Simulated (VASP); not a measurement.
VASP runs on HgS (space group P3_221) share one base input (PBE GGA, plane waves, VASP's PBE PAW potentials (set 64)) and change the settings named in each case.

### INCAR
```
SYSTEM=HgS
PREC=Accurate; ENCUT=300; LREAL=.FALSE.
LASPH=.TRUE.
EDIFF=1E-6; NELM=100; ALGO=Normal
LMAXMIX=6
ISMEAR=-1; SIGMA=0.02
GGA=PE
ISIF=2
LWAVE=.FALSE.; LCHARG=.FALSE.
```

POSCAR:
```
HgS
1
    4.4874230000     0.0000000000     0.0000000000
   -2.2437120000     3.8862220000     0.0000000000
    0.0000000000     0.0000000000     9.8703340000
Hg S
3 3
Direct
  0.2415500000   0.0000000000   0.6666670000
  0.0000000000   0.2415500000   0.3333330000
  0.7584500000   0.7584500000   0.0000000000
  0.5434900000   0.0000000000   0.1666670000
  0.0000000000   0.5434900000   0.8333330000
  0.4565100000   0.4565100000   0.5000000000
```

**KPOINTS**
```
Automatic mesh
0
Gamma
5 5 2
0 0 0
```

POTCAR, in this order: Hg S (PBE.64 set). Program: vasp_std.

```
change                                                                                                                                                              E(σ→0) (eV/atom)  pressure (GPa)
------------------------------------------------------------------------------------------------------------------------------------------------------------------  ----------------  --------------
base run                                                                                                                                                                     -2.2716           -2.24
GGA = PS                                                                                                                                                                     -2.5719               …
GGA_COMPAT = .FALSE., LNONCOLLINEAR = .TRUE., LSORBIT = .TRUE., MAGMOM = 0.0 0.0 0.0 0.0 0.0 0.0 0.0 0.0 0.0 0.0 0.0 0.0 0.0 0.0 0.0 0.0 0.0 0.0, program vasp_ncl           -2.4049               …
KPOINTS 3×3×1 Γ-centred mesh                                                                                                                                                 -2.2558           -1.91
```

### Question
Fill in the missing entries.

### Answer

- GGA = PS, pressure (GPa): -4.76
- GGA_COMPAT = .FALSE., LNONCOLLINEAR = .TRUE., LSORBIT = .TRUE., MAGMOM = 0.0 0.0 0.0 0.0 0.0 0.0 0.0 0.0 0.0 0.0 0.0 0.0 0.0 0.0 0.0 0.0 0.0 0.0, program vasp_ncl, pressure (GPa): -2.55

Energies of different potentials or functionals have different zeros. Unless said otherwise, spin-orbit coupling is left out, though it shifts the bands of the heavy elements here.

Left out are runs that ran out of time, are held back, or changed the cell or the kind of run, fixed moments of cells without a moment, rows past the twelfth, gaps on odd meshes, pressures of charged cells and columns that move by less than the noise.

The structure comes from a computed database's HgS entry, of the cinnabar type. The cell was not relaxed at this level, its lattice was scaled by up to 2.5 %.
